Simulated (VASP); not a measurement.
Data:

```yaml
crystal:
  lattice:
    - [4.70860, 0.00000, 0.00000]
    - [0.00000, 4.70860, 0.00000]
    - [0.00000, 0.00000, 4.70860]
  atoms:
    - { symbol: Si, position: [0.16601, 0.33158, 0.67066] }
    - { symbol: Si, position: [0.31601, 0.66359, 0.17852] }
    - { symbol: Si, position: [0.65325, 0.16212, 0.34433] }
    - { symbol: Si, position: [0.85913, 0.84763, 0.82531] }
    - { symbol: Ru, position: [0.88397, 0.61820, 0.35323] }
    - { symbol: Ru, position: [0.61911, 0.37863, 0.86541] }
    - { symbol: Ru, position: [0.35901, 0.85642, 0.62950] }
    - { symbol: Ru, position: [0.14352, 0.14183, 0.13304] }
```

The numbers are results of PBEsol GGA, VASP's PBE PAW potentials (set 64) (plane waves; VASP), not measurements. Numerical set-up: 300 eV cut-off, 4×4×4 Γ-centred mesh shifted by (0.5, 0.5, 0.5), Gaussian smearing of 0.050 eV, potentials Si Ru_pv.

At this cut-off the stress carries a Pulay error, which pulls relaxed volumes low.

**Question.** Which forces act on the atoms, in eV/Å?

**Answer.** 
```tsv
atom	Fx	Fy	Fz
Si1	-0.538	0.350	-0.732
Si2	2.369	-0.344	-1.815
Si3	0.327	-0.033	-0.594
Si4	-0.952	-0.494	0.011
Ru5	-2.830	0.865	1.754
Ru6	1.679	-0.410	0.368
Ru7	1.421	1.098	0.798
Ru8	-1.475	-1.030	0.209
```

**Question.** Give the stress tensor in GPa (positive for a compressed cell).

**Answer.** 
```
 0.78   0.20  -0.97
 0.20  -1.67   0.45
-0.97   0.45  -0.52
```
The pressure is its mean diagonal, -0.47 GPa.

The structure comes from a computed database's SiRu entry; how it stands against other phases isn't given here. The cell was not relaxed at this level, atoms are displaced from their ideal sites.
